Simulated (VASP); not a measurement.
# ScCu3 (P1) in VASP: single point with r2SCAN

Aim: the single point of ScCu3 with r2SCAN.

Program: VASP 6.6.1. These are calculated values, not measurements. Logs are shortened: lines on timing, memory, paths and dates and some standing lists are left out, and cuts for length are marked.

**1. The cell of the first run**

The typed cell holds 4 atoms: a = 3.724 Å, b = 3.780 Å, c = 3.800 Å, α = 89.33°, β = 90.60°, γ = 86.50°.

**2. Single point, r2SCAN**

File POSCAR:

```
ScCu3
1.0
    3.7220700000      0.1145890000     -0.0199160000
    0.1145890000      3.7778470000      0.0225010000
   -0.0199160000      0.0225010000      3.7995230000
Cu Sc
3 1
Direct
    0.0279230000      0.4938070000      0.4996880000
    0.5285950000      0.0329420000      0.4258280000
    0.5045810000      0.4980000000      0.9854630000
    0.0172700000      0.1036830000      0.9637230000
```

File INCAR.step1:

```
PREC = Accurate
ENCUT = 660
ISMEAR = -1
SIGMA = 0.0149
LREAL = False
LASPH = True
NELM = 120
NBANDS = 30
GGA = PE
ALGO = Normal
EDIFF = 1E-5
LWAVE = True
LCHARG = False
GGA_COMPAT = False
```

File INCAR.step2:

```
PREC = Accurate
ENCUT = 660
EDIFF = 1E-6
ISMEAR = -1
SIGMA = 0.0149
LREAL = False
LASPH = True
NELM = 120
ALGO = Normal
ISIF = 2
LWAVE = False
LCHARG = True
METAGGA = R2SCAN
LMIXTAU = True
LELF = True
LVHAR = True
NBANDS = 30
ISTART = 1
GGA_COMPAT = False
```

File KPOINTS:

```
Automatic mesh
0
Gamma
  5 5 5
  0 0.5 0.5
```

Potentials or basis: VASP PAW PBE potentials, release 64 (Cu, Sc_sv).

Run with:

```console
cat potpaw_PBE.64/Cu/POTCAR potpaw_PBE.64/Sc_sv/POTCAR > POTCAR
cp INCAR.step1 INCAR
mpirun -np 1 vasp_std > vasp.out
cp INCAR.step2 INCAR
mpirun -np 1 vasp_std > vasp.out
```

OUTCAR:

```text
PREC = Accurate
   ENCUT = 660
   EDIFF = 1E-6
   ISMEAR = -1
   LREAL = False
   LASPH = True
   NELM = 120
   ISIF = 2
   METAGGA = R2SCAN
   ISTART = 1

 ion  position               nearest neighbor table
   1  0.028  0.494  0.500-   4 2.29   2 2.49   4 2.53   3 2.55   2 2.64   3 2.65   2 2.68   3 2.70
                             3 2.74   4 2.92   4 3.06
   2  0.529  0.033  0.426-   3 2.41   1 2.49   4 2.57   4 2.58   1 2.64   3 2.64   1 2.68   4 2.75
                             3 2.77   4 2.81
   3  0.505  0.498  0.985-   4 2.35   2 2.41   4 2.42   1 2.55   2 2.64   1 2.65   1 2.70   1 2.74
                             2 2.77   4 2.83   4 3.07
   4  0.017  0.104  0.964-   1 2.29   3 2.35   3 2.42   1 2.53   2 2.57   2 2.58   2 2.75   2 2.81
                             3 2.83   1 2.92   1 3.06   3 3.07

  LATTYP: Found a triclinic cell.
 ALAT       =     3.7796514243
 B/A-ratio  =     1.4460165220
 C/A-ratio  =     1.0052889525
 COS(alpha) =     0.0010109724
 COS(beta)  =     0.0117131454
 COS(gamma) =     0.7331361441

  Lattice vectors:

 A1 = (  -0.1145890000,  -3.7778470000,  -0.0225010000)
 A2 = (  -3.8366590000,  -3.8924360000,  -0.0025850000)
 A3 = (   0.0199160000,  -0.0225010000,  -3.7995230000)

Analysis of symmetry for initial positions (statically):
=====================================================================
 Subroutine PRICEL returns:
 Original cell was already a primitive cell.

 Routine SETGRP: Setting up the symmetry group for a
 triclinic supercell.

 Subroutine GETGRP returns: Found  1 space group operations
 (whereof  1 operations were pure point group operations)
 out of a pool of  2 trial point group operations.

The static configuration has the point symmetry C_1 .

Analysis of symmetry for dynamics (positions and initial velocities):
=====================================================================
 Subroutine PRICEL returns:
 Original cell was already a primitive cell.

 Routine SETGRP: Setting up the symmetry group for a
 triclinic supercell.

 Subroutine GETGRP returns: Found  1 space group operations
 (whereof  1 operations were pure point group operations)
 out of a pool of  2 trial point group operations.

The dynamic configuration has the point symmetry C_1 .

 Subroutine INISYM returns: Found  1 space group operations
 (whereof  1 operations are pure point group operations),
 and found     1 'primitive' translations

[... 98 lines left out ...]
   EDIFF  = 0.1E-05   stopping-criterion for ELM
   LREAL  =      F    real-space projection
   EDIFFG = 0.1E-04   stopping-criterion for IOM
   NSW    =      0    number of steps for IOM
   IBRION =     -1    ionic relax: 0-MD 1-quasi-New 2-CG
   NFREE  =      0    steps in history (QN), initial steepest desc. (CG)
   ISIF   =      2    stress and relaxation
   ISYM   =      2    0-nonsym 1-usesym 2-fastsym
   POTIM  = 0.5000    time-step for ionic-motion
   TEBEG  =    0.0;   TEEND  =   0.0 temperature during run
   PSTRESS=    0.0 pullay stress
   NELECT =      44.0000    total number of electrons
   NUPDOWN=      -1.0000    fix difference up-down
   EMIN   =  10.00;   EMAX   =-10.00  energy-range for DOS
   EFERMI =   0.00;   METHOD = LEGACY
   ISMEAR =    -1;   SIGMA  =   0.01  broadening in eV -4-tet -1-fermi 0-gaus
   EFERMI_NEDOS =   21; number of points for ismear=-14 and -15
   IALGO  =     38    algorithm
   IMIX   =      4    mixing-type and parameters
     AMIX     =   0.40;   BMIX     =  1.00
     AMIX_MAG =   1.60;   BMIX_MAG =  1.00
  volume/ion in A,a.u.               =      13.34        90.05
  Fermi-wavevector in a.u.,A,eV,Ry     =   1.535033  2.900792 32.059773  2.356327
  Thomas-Fermi vector in A             =   2.641878
   LORBIT       =      0    0 simple, 1 ext, 2 COOP (PROOUT), +10 PAW based schemes
   METAGGA = R2SCAN    functional components
   LHFCALC =     F    Hartree Fock is set to
   AEXX    =    0.0000 exact exchange contribution
   IVDW    =     0    specifies the selected vdW correction
   LEPSILON=     F    determine dielectric tensor
   LRPA    =     F    only Hartree local field effects (RPA)
 non-spin polarized calculation
  energy-cutoff  :      660.00
  volume of cell :       53.37
 maximum number of plane-waves:      2069
   NGX = 15   NGY = 15   NGZ = 15

 number of electron      43.9999995 magnetization

 Free energy of the ion-electron system (eV)
  ---------------------------------------------------
  ext. energy  EPLUGINS =         0.00000000
  ---------------------------------------------------
  free energy    TOTEN  =       -42.77522781 eV

  energy without entropy =      -42.77366526  energy(sigma->0) =      -42.77444653

 E-fermi :   7.2467     XC(G=0): -13.1850

 val. band max:        7.2249292014   @ k =  -0.4000  -0.3000   0.3000
 cond. band min:       7.2513401000   @ k =  -0.4000   0.3000   0.3000
 fundamental gap:      0.0264108985
 Fermi energy:         7.2467055524

 k-point     1 :       0.0000    0.1000    0.1000
  band No.  band energies     occupation
      1     -44.2396      2.00000
      2     -22.0325      2.00000
      3     -21.9709      2.00000
      4     -21.9426      2.00000
      5      -1.5050      2.00000
      6       1.8163      2.00000
[... 781 lines left out ...]
     29      13.9363      0.00000
     30      14.5052      0.00000

 [... further k-points ...]

------------------------ aborting loop because EDIFF is reached ----------------------------------------

  FORCE on cell =-STRESS in cart. coord.  units (eV):
  Direction    XX          YY          ZZ          XY          YZ          ZX
  --------------------------------------------------------------------------------------
  -------------------------------------------------------------------------------------
  Total        6.4951906      5.4255303      5.7897314     -1.0385630     -1.6522431     -0.0411965
  in kB      194.9748540    162.8654244    173.7981358    -31.1759407    -49.5975982     -1.2366520
  external PRESSURE =     177.2128047 kB  Pullay stress =       0.0000000 kB

 VOLUME and BASIS-vectors are now :
 -----------------------------------------------------------------------------
  energy-cutoff  :      660.00
  volume of cell :       53.37
      direct lattice vectors                 reciprocal lattice vectors
     3.722070000  0.114589000 -0.019916000     0.268926898 -0.008165728  0.001457995
     0.114589000  3.777847000  0.022501000    -0.008165728  0.264958314 -0.001611901
    -0.019916000  0.022501000  3.799523000     0.001457995 -0.001611901  0.263208120

 POSITION                                       TOTAL-FORCE (eV/Angst)
 -----------------------------------------------------------------------------------
      0.15056      1.87997      1.90913        -0.100852      2.369784     -1.154030
      1.96276      0.19460      1.60816         0.068452     -0.869690      1.093405
      1.91552      1.96136      3.74545        -0.019948      2.415396     -0.159918
      0.05697      0.41536      3.66368         0.052348     -3.915490      0.220543
 -----------------------------------------------------------------------------------
    total drift:                                0.010723     -0.007603      0.007841

  FREE ENERGIE OF THE ION-ELECTRON SYSTEM (eV)
  ---------------------------------------------------
  free  energy   TOTEN  =       -42.7752278105 eV

  energy  without entropy=      -42.7736652557  energy(sigma->0) =      -42.77444653
```

OSZICAR.step1:

```text
N       E                     dE             d eps       ncg     rms          rms(c)
DAV:   1     0.442454467665E+03    0.44245E+03   -0.22358E+04  3780   0.272E+03
DAV:   2     0.225073507565E+02   -0.41995E+03   -0.40894E+03  3788   0.527E+02
DAV:   3    -0.192210764314E+02   -0.41728E+02   -0.39603E+02  4472   0.210E+02
DAV:   4    -0.203143743506E+02   -0.10933E+01   -0.10835E+01  5384   0.415E+01
DAV:   5    -0.203315699957E+02   -0.17196E-01   -0.17192E-01  5284   0.485E+00    0.201E+01
DAV:   6    -0.199921753145E+02    0.33939E+00   -0.51059E+01  4374   0.144E+02    0.123E+01
DAV:   7    -0.163946967454E+02    0.35975E+01   -0.12873E+01  4628   0.759E+01    0.176E+00
DAV:   8    -0.164377794433E+02   -0.43083E-01   -0.11697E+00  5884   0.211E+01    0.230E+00
DAV:   9    -0.163854720065E+02    0.52307E-01   -0.18468E-01  5168   0.166E+01    0.126E+00
DAV:  10    -0.163666805971E+02    0.18791E-01   -0.10283E-01  6048   0.736E+00    0.296E-01
DAV:  11    -0.163642983771E+02    0.23822E-02   -0.12062E-02  5852   0.228E+00    0.117E-01
DAV:  12    -0.163642037979E+02    0.94579E-04   -0.14419E-03  4958   0.145E+00    0.557E-02
DAV:  13    -0.163641942308E+02    0.95671E-05   -0.40057E-04  5390   0.712E-01    0.243E-02
DAV:  14    -0.163641929480E+02    0.12827E-05   -0.71499E-05  4788   0.213E-01
   1 F= -.16364193E+02 E0= -.16363181E+02  d E =-.202354E-02
```

Run time: 6.3 min. Hardware: 1 thread of Intel Xeon 8259CL, shared host; peak memory 0.27 GiB.

Results:

```
Free energy            : -42.7752 eV
Pressure               : 17.7 GPa
Largest force          : 3.922 eV/Å
Band gap on the k mesh : zero (bands 22 and 23 overlap by 1.50 eV)
```

Forces in eV/Å, atoms in the order of the input:
```
Cu  -0.101  2.370 -1.154
Cu   0.068 -0.870  1.093
Cu  -0.020  2.415 -0.160
Sc   0.052 -3.915  0.221
```

Caveat: the cell stands under pressure; the PAW data sets were made with another functional, which shifts forces and pressure a little.

The gap in the log of VASP goes by the Fermi energy; the results here count the filled bands.